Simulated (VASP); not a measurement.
# BaSi3Pd (Pm-3m) in VASP: further runs

Runs on BaSi3Pd. Level: r2SCAN. Tasks: single point, relaxation of cell and atoms.

All numbers are computed with VASP 6.6.1; they aren't measurements. Logs are shortened: lines on timing, memory, paths and dates and some standing lists are left out, and cuts for length are marked.

## (1) The cell of the first run

The structure is cubic, space group Pm-3m (No. 221). Conventional cell: a = 5.329 Å, b = 5.329 Å, c = 5.329 Å, α = 90.00°, β = 90.00°, γ = 90.00°. Within 3.5 Å of Ba (site symmetry m-3m) lie 6 Si at 2.66 Å. Within 3.5 Å of Si (site symmetry 4/mmm) lie 2 Ba at 2.66 Å. Within 4.9 Å of Pd (site symmetry m-3m) lie 12 Si at 3.77 Å and 8 Ba at 4.61 Å.

## (2) Single point, r2SCAN

POSCAR reads:

```
BaSi3Pd
1.0
    5.3288683164      0.0000000000      0.0000000000
    0.0000000000      5.3288683164      0.0000000000
    0.0000000000      0.0000000000      5.3288683164
Ba Si Pd
1 3 1
Direct
    0.5000000000      0.5000000000      0.5000000000
    0.0000000000      0.5000000000      0.5000000000
    0.5000000000      0.0000000000      0.5000000000
    0.5000000000      0.5000000000      0.0000000000
    0.0000000000      0.0000000000      0.0000000000
```

INCAR.step1 reads:

```
ALGO = Normal
EDIFF = 1E-4
ENCUT = 520
GGA = PE
ISMEAR = 0
LASPH = T
LCHARG = F
LREAL = F
LWAVE = T
NBANDS = 24
NELM = 100
PREC = Accurate
SIGMA = 0.1
```

INCAR.step2 reads:

```
ALGO = Normal
EDIFF = 1E-6
ENCUT = 520
ISIF = 2
ISMEAR = 0
ISTART = 1
LASPH = T
LCHARG = F
LMIXTAU = T
LREAL = F
LWAVE = F
METAGGA = R2SCAN
NBANDS = 24
NELM = 100
PREC = Accurate
SIGMA = 0.1
```

KPOINTS reads:

```
k-points
0
Gamma
  4 4 4
```

Potentials or basis: VASP PAW PBE potentials, release 64 (Ba_sv, Si, Pd).

The run is started by

```sh
cat potpaw_PBE.64/Ba_sv/POTCAR potpaw_PBE.64/Si/POTCAR potpaw_PBE.64/Pd/POTCAR > POTCAR
cp INCAR.step1 INCAR
mpirun -np 1 vasp_std > vasp.out
cp INCAR.step2 INCAR
mpirun -np 1 vasp_std > vasp.out
```

OUTCAR:

```text
EDIFF = 1E-6
   ENCUT = 520
   ISIF = 2
   ISMEAR = 0
   ISTART = 1
   LASPH = T
   LREAL = F
   METAGGA = R2SCAN
   NELM = 100
   PREC = Accurate

 ion  position               nearest neighbor table
   1  0.500  0.500  0.500-   2 2.66   3 2.66   4 2.66   4 2.66   3 2.66   2 2.66
   2  0.000  0.500  0.500-   1 2.66   1 2.66
   3  0.500  0.000  0.500-   1 2.66   1 2.66
   4  0.500  0.500  0.000-   1 2.66   1 2.66
   5  0.000  0.000  0.000-

  LATTYP: Found a simple cubic cell.
 ALAT       =     5.3288683164

  Lattice vectors:

 A1 = (   5.3288683164,   0.0000000000,   0.0000000000)
 A2 = (   0.0000000000,   5.3288683164,   0.0000000000)
 A3 = (   0.0000000000,   0.0000000000,   5.3288683164)

Analysis of symmetry for initial positions (statically):
=====================================================================
 Subroutine PRICEL returns:
 Original cell was already a primitive cell.

 Routine SETGRP: Setting up the symmetry group for a
 simple cubic supercell.

 Subroutine GETGRP returns: Found 48 space group operations
 (whereof 48 operations were pure point group operations)
 out of a pool of 48 trial point group operations.

The static configuration has the point symmetry O_h .

Analysis of symmetry for dynamics (positions and initial velocities):
=====================================================================
 Subroutine PRICEL returns:
 Original cell was already a primitive cell.

 Routine SETGRP: Setting up the symmetry group for a
 simple cubic supercell.

 Subroutine GETGRP returns: Found 48 space group operations
 (whereof 48 operations were pure point group operations)
 out of a pool of 48 trial point group operations.

The dynamic configuration has the point symmetry O_h .

 Subroutine INISYM returns: Found 48 space group operations
 (whereof 48 operations are pure point group operations),
 and found     1 'primitive' translations

----------------------------------------------------------------------------------------

                                     Primitive cell

  volume of cell :     151.3230

  direct lattice vectors                    reciprocal lattice vectors
     5.328868316  0.000000000  0.000000000     0.187657105  0.000000000  0.000000000
     0.000000000  5.328868316  0.000000000     0.000000000  0.187657105  0.000000000
     0.000000000  0.000000000  5.328868316     0.000000000  0.000000000  0.187657105

  length of vectors
     5.328868316  5.328868316  5.328868316     0.187657105  0.187657105  0.187657105

  position of ions in fractional coordinates (direct lattice)
     0.500000000  0.500000000  0.500000000
     0.000000000  0.500000000  0.500000000
     0.500000000  0.000000000  0.500000000
     0.500000000  0.500000000  0.000000000
     0.000000000  0.000000000  0.000000000

  ion indices of the primitive-cell ions
   primitive index   ion index
                 1           1
                 2           2
                 3           3
                 4           4
                 5           5

----------------------------------------------------------------------------------------

 KPOINTS: k-points

Automatic generation of k-mesh.
 Grid dimensions read from file:
 generate k-points for:    4    4    4

 Generating k-lattice:

  Cartesian coordinates                     Fractional coordinates (reciprocal lattice)
     0.046914276  0.000000000  0.000000000     0.250000000  0.000000000  0.000000000
     0.000000000  0.046914276  0.000000000     0.000000000  0.250000000  0.000000000
     0.000000000  0.000000000  0.046914276     0.000000000  0.000000000  0.250000000

  Length of vectors
     0.046914276  0.046914276  0.046914276

  Shift w.r.t. Gamma in fractional coordinates (k-lattice)
     0.000000000  0.000000000  0.000000000

 Subroutine IBZKPT returns following result:
 ===========================================

 Found     10 irreducible k-points:

 Following reciprocal coordinates:
            Coordinates               Weight
  0.000000  0.000000  0.000000      1.000000
  0.250000  0.000000  0.000000      6.000000
  0.500000  0.000000  0.000000      3.000000
  0.250000  0.250000  0.000000     12.000000
  0.500000  0.250000  0.000000     12.000000
  0.500000  0.500000  0.000000      3.000000
  0.250000  0.250000  0.250000      8.000000
  0.500000  0.250000  0.250000     12.000000
  0.500000  0.500000  0.250000      6.000000
  0.500000  0.500000  0.500000      1.000000
   k-points           NKPTS =     10   k-points in BZ     NKDIM =     10   number of bands    NBANDS=     24
   number of dos      NEDOS =    301   number of ions     NIONS =      5
   total plane-waves  NPLWV =  64000
   dimension x,y,z NGX =    40 NGY =   40 NGZ =   40
   dimension x,y,z NGXF=    80 NGYF=   80 NGZF=   80
   ions per type =               1   3   1
   NGX,Y,Z   is equivalent  to a cutoff of  12.48, 12.48, 12.48 a.u.
   NGXF,Y,Z  is equivalent  to a cutoff of  24.96, 24.96, 24.96 a.u.
 SYSTEM =  unknown system
   PREC   = accura    normal or accurate (medium, high low for compatibility)
   ISTART =      1    job   : 0-new  1-cont  2-samecut
   ICHARG =      0    charge: 1-file 2-atom 10-const
   ISPIN  =      1    spin polarized calculation?
   LNONCOLLINEAR =      F non collinear calculations
   LSORBIT =      F    spin-orbit coupling
   LASPH  =      T    aspherical Exc in radial PAW
   ENCUT  =  520.0 eV  38.22 Ry    6.18 a.u.   9.91  9.91  9.91*2*pi/ulx,y,z
   NELM   =    100;   NELMIN=  2; NELMDL=  0     # of ELM steps
   EDIFF  = 0.1E-05   stopping-criterion for ELM
   LREAL  =      F    real-space projection
   EDIFFG = 0.1E-04   stopping-criterion for IOM
   NSW    =      0    number of steps for IOM
   IBRION =     -1    ionic relax: 0-MD 1-quasi-New 2-CG
   NFREE  =      0    steps in history (QN), initial steepest desc. (CG)
   ISIF   =      2    stress and relaxation
   ISYM   =      2    0-nonsym 1-usesym 2-fastsym
   POTIM  = 0.5000    time-step for ionic-motion
   TEBEG  =    0.0;   TEEND  =   0.0 temperature during run
   PSTRESS=    0.0 pullay stress
   NELECT =      32.0000    total number of electrons
   NUPDOWN=      -1.0000    fix difference up-down
   EMIN   =  10.00;   EMAX   =-10.00  energy-range for DOS
   EFERMI =   0.00;   METHOD = LEGACY
   ISMEAR =     0;   SIGMA  =   0.10  broadening in eV -4-tet -1-fermi 0-gaus
   EFERMI_NEDOS =   21; number of points for ismear=-14 and -15
   IALGO  =     38    algorithm
   IMIX   =      4    mixing-type and parameters
     AMIX     =   0.40;   BMIX     =  1.00
     AMIX_MAG =   1.60;   BMIX_MAG =  1.00
  volume/ion in A,a.u.               =      30.26       204.24
  Fermi-wavevector in a.u.,A,eV,Ry     =   0.975341  1.843127 12.943088  0.951290
  Thomas-Fermi vector in A             =   2.105873
   LORBIT       =      0    0 simple, 1 ext, 2 COOP (PROOUT), +10 PAW based schemes
   METAGGA = R2SCAN    functional components
   LHFCALC =     F    Hartree Fock is set to
   AEXX    =    0.0000 exact exchange contribution
   IVDW    =     0    specifies the selected vdW correction
   LEPSILON=     F    determine dielectric tensor
   LRPA    =     F    only Hartree local field effects (RPA)
 non-spin polarized calculation
 Gauss-broadening in eV      SIGMA  =   0.10
  energy-cutoff  :      520.00
  volume of cell :      151.32
 maximum number of plane-waves:      4092
 NGX is ok and might be reduce to    40
   NGX = 19   NGY = 19   NGZ = 19

 number of electron      31.9999991 magnetization

 Free energy of the ion-electron system (eV)
  ---------------------------------------------------
  ext. energy  EPLUGINS =         0.00000000
  ---------------------------------------------------
  free energy    TOTEN  =       -64.28182480 eV

  energy without entropy =      -64.25532154  energy(sigma->0) =      -64.26857317

 E-fermi :   2.6849     XC(G=0):  -9.1444

 val. band max:        2.4950946842   @ k =   0.5000   0.5000   0.0000
 cond. band min:       2.6997233952   @ k =   0.5000   0.2500   0.0000
 fundamental gap:      0.2046287110
 Fermi energy:         2.6849195866

 k-point     1 :       0.0000    0.0000    0.0000
  band No.  band energies     occupation
      1     -25.7014      2.00000
      2     -11.2688      2.00000
      3     -11.2688      2.00000
      4     -11.2688      2.00000
      5      -5.4293      2.00000
      6      -4.5036      2.00000
[... 16 lines left out ...]
     23       6.1355      0.00000
     24       6.1355      0.00000

 k-point     2 :       0.2500    0.0000    0.0000
  band No.  band energies     occupation
      1     -25.6977      2.00000
      2     -11.4572      2.00000
      3     -11.2630      2.00000
      4     -11.2630      2.00000
      5      -5.1761      2.00000
      6      -4.4714      2.00000
[... 16 lines left out ...]
     23       5.8006      0.00000
     24       6.7702      0.00000

 k-point     3 :       0.5000    0.0000    0.0000
  band No.  band energies     occupation
      1     -25.6940      2.00000
      2     -11.6261      2.00000
      3     -11.2571      2.00000
      4     -11.2571      2.00000
      5      -5.0360      2.00000
      6      -4.4383      2.00000
[... 16 lines left out ...]
     23       6.8314      0.00000
     24       7.2372      0.00000
[... 136 lines left out ...]
 k-point     9 :       0.5000    0.5000    0.2500
  band No.  band energies     occupation
      1     -25.6829      2.00000
      2     -11.6023      2.00000
      3     -11.6023      2.00000
      4     -11.4293      2.00000
      5      -3.8506      2.00000
      6      -2.6619      2.00000
[... 16 lines left out ...]
     23       8.2147      0.00000
     24       8.2147      0.00000

 k-point    10 :       0.5000    0.5000    0.5000
  band No.  band energies     occupation
      1     -25.6792      2.00000
      2     -11.5949      2.00000
      3     -11.5949      2.00000
      4     -11.5949      2.00000
      5      -2.6199      2.00000
      6      -2.6199      2.00000
[... 16 lines left out ...]
     23       8.9428      0.00000
     24       8.9428      0.00000

------------------------ aborting loop because EDIFF is reached ----------------------------------------

  FORCE on cell =-STRESS in cart. coord.  units (eV):
  Direction    XX          YY          ZZ          XY          YZ          ZX
  --------------------------------------------------------------------------------------
  -------------------------------------------------------------------------------------
  Total        0.7816966      0.7816966      0.7816966      0.0000000      0.0000000     -0.0000000
  in kB        8.2764448      8.2764448      8.2764448      0.0000000      0.0000000     -0.0000000
  external PRESSURE =       8.2764448 kB  Pullay stress =       0.0000000 kB

 VOLUME and BASIS-vectors are now :
 -----------------------------------------------------------------------------
  energy-cutoff  :      520.00
  volume of cell :      151.32
      direct lattice vectors                 reciprocal lattice vectors
     5.328868316  0.000000000  0.000000000     0.187657105  0.000000000  0.000000000
     0.000000000  5.328868316  0.000000000     0.000000000  0.187657105  0.000000000
     0.000000000  0.000000000  5.328868316     0.000000000  0.000000000  0.187657105

 POSITION                                       TOTAL-FORCE (eV/Angst)
 -----------------------------------------------------------------------------------
      2.66443      2.66443      2.66443         0.000000      0.000000      0.000000
      0.00000      2.66443      2.66443         0.000000      0.000000      0.000000
      2.66443      0.00000      2.66443         0.000000      0.000000      0.000000
      2.66443      2.66443      0.00000         0.000000      0.000000      0.000000
      0.00000      0.00000      0.00000         0.000000      0.000000      0.000000
 -----------------------------------------------------------------------------------
    total drift:                                0.000000      0.000000     -0.000000

  FREE ENERGIE OF THE ION-ELECTRON SYSTEM (eV)
  ---------------------------------------------------
  free  energy   TOTEN  =       -64.2818248000 eV

  energy  without entropy=      -64.2553215360  energy(sigma->0) =      -64.26857317
```

Run time: 1.7 min. Hardware: 1 thread of AMD EPYC 7R13 (Zen 3), shared host; peak memory 0.25 GiB.

What came out:

```yaml
Free_energy: -64.2818 eV
Pressure: 0.8 GPa
Band_gap_on_the_k_mesh: zero (bands 16 and 17 overlap by 1.92 eV)
```

Levels at points of the mesh, in eV from the Fermi level:
```tsv
k point	band 12	band 13	band 14	band 15	band 16	band 17	band 18	band 19	band 20	band 21
(0.00, 0.00, 0.00)	-1.18	-0.42	-0.42	-0.42	0.87	0.87	0.87	1.50	2.03	2.03
(0.50, 0.00, 0.00)	-1.17	-1.17	-1.12	-1.12	-1.02	0.70	0.76	0.76	2.05	3.26
(0.50, 0.50, 0.00)	-1.69	-1.13	-1.06	-0.86	-0.20	-0.20	-0.19	-0.19	2.70	2.76
(0.50, 0.50, 0.50)	-1.67	-1.30	-1.10	-1.10	-1.04	-1.04	-1.04	0.60	2.70	2.70
```

Caveat: the PAW data sets were made with another functional, which shifts forces and pressure a little; spin-orbit coupling is left out, which moves the levels of the heavy elements.

## (3) Relaxation of cell and atoms, r2SCAN

This run uses another cell than the first one, of 19.59 Å³/atom.

Edit POSCAR of step 2 so:

```diff
@@ -2,5 +2,5 @@
 1.0
-    5.3288683164      0.0000000000      0.0000000000
-    0.0000000000      5.3288683164      0.0000000000
-    0.0000000000      0.0000000000      5.3288683164
+    4.6092789271      0.0000000000      0.0000000000
+    0.0000000000      4.6092789271      0.0000000000
+    0.0000000000      0.0000000000      4.6092789271
 Ba Si Pd
```

INCAR.step1 reads:

```
SYSTEM = BaSi3Pd
ALGO = Normal ; EDIFF = 1E-4
ENCUT = 600 ; GGA = PE
ISMEAR = 0 ; LASPH = .True.
LCHARG = .False. ; LREAL = .False.
LWAVE = .True. ; NELM = 100
PREC = Accurate ; SIGMA = 0.1
```

INCAR.step2 reads:

```
SYSTEM = BaSi3Pd
ALGO = Normal ; EDIFF = 1E-6
EDIFFG = -0.04 ; ENCUT = 600
IBRION = 2 ; ISIF = 3
ISMEAR = 0 ; ISTART = 1
LASPH = .True. ; LCHARG = .False.
LMIXTAU = .True. ; LREAL = .False.
LWAVE = .False. ; METAGGA = R2SCAN
NELM = 100 ; NSW = 90
PREC = Accurate ; SIGMA = 0.1
```

KPOINTS reads:

```
k-points
0
Gamma
  4 4 4
  0 0 0
```

Potentials or basis: VASP PAW PBE potentials, release 64 (Ba_sv, Si, Pd).

The run is started by

```sh
cat potpaw_PBE.64/Ba_sv/POTCAR potpaw_PBE.64/Si/POTCAR potpaw_PBE.64/Pd/POTCAR > POTCAR
cp INCAR.step1 INCAR
mpirun -np 1 vasp_std > vasp.out
cp INCAR.step2 INCAR
mpirun -np 1 vasp_std > vasp.out
```

Run time: 6.7 min. Hardware: 1 thread of AMD EPYC 7R13 (Zen 3), shared host; peak memory 0.25 GiB.

The run converged. Its results:

| Item | Value |
| --- | --- |
| Free energy | -64.2922 eV |
| Relaxed volume | 31.58 Å³/atom |
| Relaxed cell | a = 5.405 Å, b = 5.405 Å, c = 5.405 Å, α = 90.00°, β = 90.00°, γ = 90.00° |
| Space group after relaxing (to 0.1 Å) | Pm-3m (No. 221) |
| Energy gained by relaxing | 768.2 meV/atom |
| Ionic steps | 4 |
| Pressure after relaxing | 0.0 GPa |
| Band gap on the k mesh | zero (bands 16 and 17 overlap by 1.85 eV) |

Step by step:
```tsv
step	energy change (eV)	largest force (eV/Å)	pressure (GPa)	volume (Å³)
1	0.0000	0.0000	32.67	97.93
2	-3.8162	0.0000	-0.84	166.14
3	-3.8373	0.0000	0.39	154.37
4	-3.8409	0.0000	-0.05	157.88
```

Final structure:
```xyz
5
Lattice="5.4047 0.0000 0.0000 0.0000 5.4047 0.0000 0.0000 0.0000 5.4047" Properties=species:S:1:pos:R:3 pbc="T T T"
Ba    2.7024    2.7024    2.7024
Si    0.0000    2.7024    2.7024
Si    2.7024    0.0000    2.7024
Si    2.7024    2.7024    0.0000
Pd    0.0000    0.0000    0.0000
```

Levels at points of the mesh, in eV from the Fermi level:
```tsv
k point	band 12	band 13	band 14	band 15	band 16	band 17	band 18	band 19	band 20
(0.00, 0.00, 0.00)	-1.11	-0.41	-0.41	-0.41	0.86	0.86	0.86	1.45	2.13
(0.50, 0.00, 0.00)	-1.11	-1.10	-1.00	-1.00	-0.99	0.69	0.71	0.71	2.15
(0.50, 0.50, 0.00)	-1.63	-1.06	-1.00	-0.85	-0.17	-0.17	-0.15	-0.15	2.65
(0.50, 0.50, 0.50)	-1.60	-1.38	-1.04	-1.04	-0.99	-0.99	-0.99	0.67	2.58
```

Caveat: the volume moved by over 15 % at a fixed basis, so the end points are rough; the PAW data sets were made with another functional, which shifts forces and pressure a little; spin-orbit coupling is left out, which moves the levels of the heavy elements.

The gap in the log of VASP goes by the Fermi energy; the results here count the filled bands.